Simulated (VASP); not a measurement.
Calculation: rev-vdW-DF2, VASP's PBE PAW potentials (set 64) (plane waves; VASP).

Input for VASP

### KPOINTS
```
kpoints
0
gamma
  12 12 6
0 0 0
```

POSCAR:
```
TiS2
1
    1.6918266519    -2.9303300827     0.0000000000
    1.6918266519     2.9303300827     0.0000000000
    0.0000000000     0.0000000000     5.6917437191
Ti S
1 2
Direct
  0.0000000000   0.0000000000   0.0000000000
  0.3333330000   0.6666670000   0.2509534971
  0.6666670000   0.3333330000   0.7490465029
```

INCAR:
```
SYSTEM=TiS2
PREC=Accurate; ENCUT=520; LREAL=.False.
LASPH=.True.
EDIFF=1E-7; NELM=100; ALGO=Normal
LMAXMIX=4
ISMEAR=-5
GGA=MK; LUSE_VDW=.True.; AGGAC=0.0
PARAM1=0.1234568; PARAM2=0.7114; ZAB_VDW=-1.8867
ISIF=2
LWAVE=.False.; LCHARG=.True.; LORBIT=11
NEDOS=601
LEFG=.True.
```

POTCAR, in this order: Ti_sv S (PBE.64 set). Program: vasp_std.

Q: What will the output report for the number of irreducible k-points (NKPTS), largest plane-wave count, number of space-group operations, FFT grid (NGX, NGY, NGZ)?

A: 
```
Property                                       Value
--------------------------------------  ------------
number of irreducible k-points (NKPTS)           100
largest plane-wave count                        1551
number of space-group operations                  12
FFT grid (NGX, NGY, NGZ)                28 × 28 × 42
```

The compound is TiS2 in the 1T layered structure. It was relaxed first.
